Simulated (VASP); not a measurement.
# Settings for BHF₂: excited state by fixed occupations

BHF₂, molecule in box, 4 atoms in the cell. R2SCAN, excited states by fixed occupations; PAW potentials F, B, H (PBE set). VASP 6.6.1.

Wanted: vertical excitation within 0.03 eV; triplet within 0.03 eV.

Electron moved: highest filled to lowest empty level.

POSCAR of the starting run:
```
BHF2
1.0
   10.2500000000      0.0000000000      0.0000000000
    0.0000000000      9.7830000000      0.0000000000
    0.0000000000      0.0000000000      9.8140000000
F B H
2 1 1
Direct
    0.6097446800      0.5684687200      0.4459728000
    0.3902553200      0.5758077600      0.4381272600
    0.4969413700      0.5185980200      0.4854144400
    0.4915656100      0.4241922400      0.5618727400
```

The series start from Algorithm at fixed occupations: Damped, LDIAG false; Cutoff (eV): 430; SCF threshold (eV): 1e-5; Vacuum (Å): 8. Each series keeps the choices made before it, and each single choice may use up half of a tolerance. Times cover all steps of a run.

## Algorithm at fixed occupations

| Algorithm at fixed occupations | Vertical excitation (eV) | Triplet (eV) |
|---|---|---|
| Damped, LDIAG false | 7.627 | 7.364 |
| All, LDIAG false | 7.627 | 7.364 |
| VeryFast, LDIAG false | 7.627 | 7.364 |
| Normal | 7.627 | 7.363 |

Chosen: Damped, LDIAG false.

## Cutoff (eV)

| Cutoff (eV) | Vertical excitation (eV) | Triplet (eV) |
|---|---|---|
| 300 | 7.710 | 7.429 |
| 360 | 7.656 | 7.387 |
| 430 | 7.627 | 7.364 |
| 520 | 7.619 | 7.357 |
| 650 (reference) | 7.620 | 7.358 |

Chosen: 430, the loosest value from which every tighter one stays within half of the tolerance.

## SCF threshold (eV)

| SCF threshold (eV) | Vertical excitation (eV) | Triplet (eV) |
|---|---|---|
| 0.0001 | 7.637 | 7.373 |
| 1e-5 | 7.627 | 7.364 |
| 1e-6 (reference) | 7.627 | 7.363 |

Chosen: 0.0001.

## Vacuum (Å)

| Vacuum (Å) | Vertical excitation (eV) | Triplet (eV) | Time (s) |
|---|---|---|---|
| 6 | 7.632 | 7.367 | 31 |
| 8 | 7.637 | 7.373 | 63 |
| 10 | 7.626 | 7.363 | 114 |
| 12 (reference) | 7.627 | 7.364 | 196 |

Chosen: 6.

## All choices together

| Input | Vertical excitation (eV) | Triplet (eV) |
|---|---|---|
| fixed occupations from random orbitals, ALGO = Normal, at the starting cutoff and vacuum (naive) | 7.627 | 7.363 |
| chosen settings | 7.632 | 7.367 |
| reference settings throughout | 7.619 | 7.357 |

The tolerance is met.

## The input

INCAR.step1:
```
PREC = Accurate ; ENCUT = 430
EDIFF = 1E-4 ; NELM = 200
ALGO = Normal ; ISMEAR = 0
SIGMA = 0.01 ; LREAL = F
LASPH = T ; LMAXMIX = 4
LORBIT = 11 ; LWAVE = T
LCHARG = F ; METAGGA = R2SCAN
LMIXTAU = T ; ISYM = 0
ISPIN = 2 ; MAGMOM = 4*0
NBANDS = 17 ; NUPDOWN = 0
```

INCAR.step2:
```
PREC = Accurate ; ENCUT = 430
EDIFF = 1E-4 ; NELM = 300
ALGO = Damped ; ISMEAR = -2
SIGMA = 0.01 ; LREAL = F
LASPH = T ; LMAXMIX = 4
LORBIT = 11 ; LWAVE = F
LCHARG = F ; METAGGA = R2SCAN
LMIXTAU = T ; ISYM = 0
ISPIN = 2 ; MAGMOM = 4*0
NBANDS = 20 ; ISTART = 1
TIME = 0.4 ; LDIAG = F
FERWE = 9*1 11*0 ; FERDO = 8*1 1*0 1*1 10*0
```

INCAR.step3, as INCAR.step2 but for:
```
- FERWE = 9*1 11*0
- FERDO = 8*1 1*0 1*1 10*0
+ FERWE = 10*1 10*0
+ FERDO = 8*1 12*0
```

KPOINTS:
```
k-points
0
Gamma
  1 1 1
```

POSCAR:
```
BHF2
1.0
    8.2500000000      0.0000000000      0.0000000000
    0.0000000000      7.7830000000      0.0000000000
    0.0000000000      0.0000000000      7.8140000000
F B H
2 1 1
Direct
    0.6363504100      0.5860624700      0.4321453700
    0.3636495900      0.5952873500      0.4222918900
    0.4961998600      0.5233769700      0.4816814900
    0.4895208400      0.4047126500      0.5777081100
```

Commands (each step's output is kept before the next begins):
```
cat potpaw_PBE.64/F/POTCAR potpaw_PBE.64/B/POTCAR potpaw_PBE.64/H/POTCAR > POTCAR
cp INCAR.step1 INCAR
mpirun -np 4 vasp_gam > vasp.out
cp WAVECAR WAVECAR.0
cp INCAR.step2 INCAR
mpirun -np 4 vasp_gam > vasp.out
cp WAVECAR.0 WAVECAR
cp INCAR.step3 INCAR
mpirun -np 4 vasp_gam > vasp.out
```

The naive input happens to agree within the tolerance here, in 187 s.

Limits: The excited determinant mixes singlet and triplet.

The chosen input took VASP 6.6.1 31 s on 4 cores (AMD EPYC 9R45 (Zen 5)), a shared host.
